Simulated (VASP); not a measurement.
A 63-atom supercell of C (diamond) holds B on the C site with a neighbouring C vacancy in charge state -1. It is relaxed twice, once without spin polarisation (moment 0) and once spin-polarised with the total moment held at 2 μB. Computed with PBE GGA, VASP's PBE PAW potentials (set 64) (plane waves; VASP). Numerical set-up: PREC = Normal, LREAL = Auto, ISYM = 0, NELECT = 252.0, EDIFF = 1E-5, 400 eV cut-off, 1×1×1 Γ-centred mesh, Gaussian smearing of 0.050 eV, potentials C B.

The cell is charged, with a uniform compensating background. The supercell is sampled at Γ alone, which is coarse: total energies, pressure and levels can be off, energies of defects by several tenths of an eV.

Which of the two runs ends lower in energy, and by how much?

The state with 2 μB lies lower, by 0.55 eV. The run without spin polarisation ends with no gap and partly filled levels, so this is not the gap to a true singlet: an open-shell singlet was not tried.

The cell is a supercell with a defect, built from C (diamond).
